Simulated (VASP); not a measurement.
These are PBE GGA with D3 dispersion (zero damping), VASP's PBE PAW potentials (set 64) (plane waves; VASP) values and carry that method's errors.

Input for VASP

### INCAR
```
SYSTEM = Li2Se
PREC = Accurate; ENCUT = 520; LREAL = F
LASPH = T
EDIFF = 1E-7; NELM = 100; ALGO = Normal
LMAXMIX = 4
ISMEAR = -5
GGA = PE; IVDW = 11
ISIF = 2
LWAVE = F; LCHARG = T; LORBIT = 11
NEDOS = 601
LEFG = T
```

**POSCAR**
```
Li2Se
1
    0.0000000000     2.9422902346     2.9422902346
    2.9422902346     0.0000000000     2.9422902346
    2.9422902346     2.9422902346     0.0000000000
Li Se
2 1
Direct
  0.2500000000   0.2500000000   0.2500000000
  0.7500000000   0.7500000000   0.7500000000
  0.0000000000   0.0000000000   0.0000000000
```

### KPOINTS
```
Automatic mesh
0
gamma
  7 7 7
```

POTCAR, in this order: Li_sv Se (PBE.64 set). Program: vasp_std.

The resulting files:

**OSZICAR**
```
       N       E                     dE             d eps       ncg     rms          rms(c)
DAV:   1     0.372797184264E+02    0.37280E+02   -0.57081E+03   400   0.119E+03
DAV:   2    -0.516977909346E+01   -0.42449E+02   -0.41456E+02   494   0.196E+02
DAV:   3    -0.110203725410E+02   -0.58506E+01   -0.58325E+01   714   0.555E+01
DAV:   4    -0.112819052773E+02   -0.26153E+00   -0.26141E+00   546   0.126E+01
DAV:   5    -0.112862624122E+02   -0.43571E-02   -0.43567E-02   606   0.169E+00    0.279E+00
DAV:   6    -0.111164293050E+02    0.16983E+00   -0.29643E-01   424   0.245E+00    0.176E+00
DAV:   7    -0.111019755286E+02    0.14454E-01   -0.15400E-01   540   0.192E+00    0.737E-01
DAV:   8    -0.111089643923E+02   -0.69889E-02   -0.19260E-02   506   0.979E-01    0.199E-01
DAV:   9    -0.111090489781E+02   -0.84586E-04   -0.10322E-03   556   0.192E-01    0.973E-02
DAV:  10    -0.111093357768E+02   -0.28680E-03   -0.51842E-04   424   0.145E-01    0.355E-02
DAV:  11    -0.111093401552E+02   -0.43783E-05   -0.22548E-05   560   0.352E-02    0.637E-03
DAV:  12    -0.111093446896E+02   -0.45345E-05   -0.61133E-06   434   0.177E-02    0.206E-03
DAV:  13    -0.111093444427E+02    0.24692E-06   -0.10474E-07   624   0.341E-03    0.961E-04
DAV:  14    -0.111093442833E+02    0.15942E-06   -0.26285E-08   370   0.156E-03    0.176E-04
DAV:  15    -0.111093442897E+02   -0.64487E-08   -0.61207E-09   220   0.757E-04
   1 F= -.11708621E+02 E0= -.11708621E+02  d E =0.000000E+00
```

OUTCAR:
```
------------------------ aborting loop because EDIFF is reached ----------------------------------------
 Edisp (eV)   -0.59928
  FORCE on cell =-STRESS in cart. coord.  units (eV):
  Direction    XX          YY          ZZ          XY          YZ          ZX
  --------------------------------------------------------------------------------------
  Total      -0.02534    -0.02534    -0.02534    -0.00000     0.00000     0.00000
  in kB      -0.79688    -0.79688    -0.79688    -0.00000     0.00000     0.00000
  external pressure =       -0.80 kB  Pullay stress =        0.00 kB
  volume of cell :       50.94
      direct lattice vectors                 reciprocal lattice vectors
     0.000000000  2.942290235  2.942290235    -0.169935649  0.169935649  0.169935649
     2.942290235  0.000000000  2.942290235     0.169935649 -0.169935649  0.169935649
     2.942290235  2.942290235  0.000000000     0.169935649  0.169935649 -0.169935649
 POSITION                                       TOTAL-FORCE (eV/Angst)
 -----------------------------------------------------------------------------------
      1.47115      1.47115      1.47115         0.000000      0.000000      0.000000
      4.41344      4.41344      4.41344        -0.000000     -0.000000     -0.000000
      0.00000      0.00000      0.00000         0.000000      0.000000      0.000000
 -----------------------------------------------------------------------------------
    total drift:                                0.000000     -0.000000      0.000000
  FREE ENERGIE OF THE ION-ELECTRON SYSTEM (eV)
  ---------------------------------------------------
  free  energy   TOTEN  =       -11.7086213035 eV

  energy  without entropy=      -11.7086213035  energy(sigma->0) =      -11.70862130

 total charge

# of ion       s       p       d       tot
------------------------------------------
    1        2.022   0.059   0.000   2.081
    2        2.022   0.059   0.000   2.081
    3        1.419   2.527   0.005   3.951
--------------------------------------------------
tot          5.463   2.645   0.005   8.112

 Electric field gradients after diagonalization (V/A^2)
 (convention: |V_zz| > |V_xx| > |V_yy|)
----------------------------------------------------------------------
 ion       V_xx      V_yy      V_zz     asymmetry (V_yy - V_xx)/ V_zz
----------------------------------------------------------------------
   1      -0.002    -0.002     0.005       0.000
   2      -0.002    -0.002     0.005       0.000
   3       0.000     0.000    -0.001       0.000
```
(Selected blocks of OUTCAR.)

### OUTCAR
```
 val. band max:        1.3536817647   @ k =   0.0000   0.0000   0.0000

 cond. band min:       4.4167030249   @ k =   0.4286   0.4286   0.0000


 Fermi energy:         1.3743729898

 k-point     1 :       0.0000    0.0000    0.0000
  band No.  band energies     occupation
      1     -43.2731      2.00000
      2     -43.2423      2.00000
      3     -10.2010      2.00000
      4       1.3537      2.00000
      5       1.3537      2.00000
      6       1.3537      2.00000
      7       5.0073      0.00000
      8       6.9994      0.00000
      9       6.9994      0.00000
     10       6.9994      0.00000

 k-point     2 :       0.1429    0.0000    0.0000
  band No.  band energies     occupation
      1     -43.2715      2.00000
      2     -43.2437      2.00000
      3     -10.1311      2.00000
      4       0.4918      2.00000
      5       1.2244      2.00000
      6       1.2244      2.00000
      7       5.5963      0.00000
      8       7.3039      0.00000
      9       7.3039      0.00000
     10       7.5480      0.00000

 k-point     3 :       0.2857    0.0000    0.0000
  band No.  band energies     occupation
      1     -43.2670      2.00000
      2     -43.2478      2.00000
      3      -9.9622      2.00000
      4      -0.8278      2.00000
      5       0.9740      2.00000
      6       0.9740      2.00000
      7       6.2651      0.00000
      8       7.5716      0.00000
      9       7.5716      0.00000
     10       8.7293      0.00000

 k-point     4 :       0.4286    0.0000    0.0000
  band No.  band energies     occupation
      1     -43.2606      2.00000
      2     -43.2538      2.00000
      3      -9.8129      2.00000
      4      -1.6465      2.00000
      5       0.8027      2.00000
      6       0.8027      2.00000
      7       6.6624      0.00000
      8       7.3807      0.00000
      9       7.3807      0.00000
     10       9.4629      0.00000

 k-point     5 :       0.1429    0.1429    0.0000
...
```

The compound is Li2Se in the antifluorite structure. It was relaxed first, which changed the volume by -6 %.
